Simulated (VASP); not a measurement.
Write the native input for VASP 6.6.1 that does the following.

```yaml
Task: single point
Functional: r2SCAN
Potentials_or_basis: VASP PAW PBE potentials, release 64 (Re, Ga_d, Si)
Cutoff: 520 eV
k_mesh: 4 × 4 × 4, shifted
Occupations: fermi-dirac, width 0.1 eV
Spin: collinear spin, zero start
Starting_moments: "[0.0, 0.0, 0.0, 0.0, 0.0, 0.0] μB"
Dipole_correction: no
Further_INCAR_settings: ALGO = Normal; EDIFF = 1e-07; NBANDS = 37
```

The system is GaReSi.

```
Re Ga Si
1.0
     4.36723   -1.02951    0.07102
     0.24865    4.34600    0.02921
     0.42851   -0.40773    4.51349
Re Ga Si
2 2 2
Direct
  0.34371 0.19422 0.38726
  0.44119 0.67364 0.04202
  0.96703 0.63566 0.80257
  0.89536 0.73449 0.32520
  0.86914 0.21751 0.16934
  0.26865 0.11973 0.88119
```

The cell was built by a generator and needn't be a form met in nature.

The input as run:

POSCAR

```
GaReSi
1.0
    4.3672330000     -1.0295080000      0.0710190000
    0.2486450000      4.3459970000      0.0292130000
    0.4285070000     -0.4077300000      4.5134940000
Re Ga Si
2 2 2
Direct
    0.3437100000      0.1942240000      0.3872580000
    0.4411920000      0.6736400000      0.0420200000
    0.9670330000      0.6356620000      0.8025680000
    0.8953560000      0.7344920000      0.3252040000
    0.8691430000      0.2175050000      0.1693380000
    0.2686460000      0.1197310000      0.8811900000
```

INCAR.step1

```
PREC     = Accurate       # precision mode
ENCUT    = 520            # plane-wave cutoff, eV
ISMEAR   = -1             # smearing method
SIGMA    = 0.1            # smearing width, eV
LREAL    = False          # projectors in reciprocal space
LASPH    = True           # aspherical terms in the spheres
NELM     = 150            # most SCF steps
ISPIN    = 2              # spin polarisation
MAGMOM   = 0 0 0 0 0 0    # initial moments
LMAXMIX  = 4              # l up to which the mixer works
NBANDS   = 37             # bands
GGA      = PE             # functional
ALGO     = Normal         # electronic algorithm
EDIFF    = 1E-4           # SCF threshold, eV
LWAVE    = True           # write WAVECAR
LCHARG   = False          # write CHGCAR
```

INCAR.step2

```
PREC     = Accurate       # precision mode
ENCUT    = 520            # plane-wave cutoff, eV
EDIFF    = 1E-7           # SCF threshold, eV
ISMEAR   = -1             # smearing method
SIGMA    = 0.1            # smearing width, eV
LREAL    = False          # projectors in reciprocal space
LASPH    = True           # aspherical terms in the spheres
NELM     = 150            # most SCF steps
ALGO     = Normal         # electronic algorithm
ISIF     = 2              # what is computed and relaxed
LWAVE    = False          # write WAVECAR
LCHARG   = False          # write CHGCAR
ISPIN    = 2              # spin polarisation
MAGMOM   = 0 0 0 0 0 0    # initial moments
LORBIT   = 11             # projections on sites
LMAXMIX  = 4              # l up to which the mixer works
METAGGA  = R2SCAN         # meta-GGA
LMIXTAU  = True         
NBANDS   = 37             # bands
ISTART   = 1
```

KPOINTS

```
Automatic mesh
0
Gamma
  4 4 4
  0.5 0 0.5
```

Potentials or basis: VASP PAW PBE potentials, release 64 (Re, Ga_d, Si).

Run with:

```sh
$ cat potpaw_PBE.64/Re/POTCAR potpaw_PBE.64/Ga_d/POTCAR potpaw_PBE.64/Si/POTCAR > POTCAR
$ cp INCAR.step1 INCAR
$ mpirun -np 1 vasp_std > vasp.out
$ cp INCAR.step2 INCAR
$ mpirun -np 1 vasp_std > vasp.out
```

Results of the run:

| Property | Result |
| --- | --- |
| Pressure | 29.9 GPa |
| Largest force | 2.784 eV/Å |
| Band gap on the k mesh | none (metal or under the smearing width) |
| Net moment | 0.00 μB per cell |
| Valence electrons inside the program's atomic spheres | Re 6.31, 6.25; Ga 11.98, 12.04; Si 1.75, 1.84 |

Caveat: the k mesh is coarse (spacing up to 0.37 Å⁻¹), so the values aren't converged; the pressure on the cell as given is tens of GPa; the PAW data sets were made with another functional, which shifts forces and pressure a little.

Wall time 5.4 min on 1 thread of Intel(R) Xeon(R) 6975P-C (Granite Rapids) (shared host), peak memory 0.34 GiB.
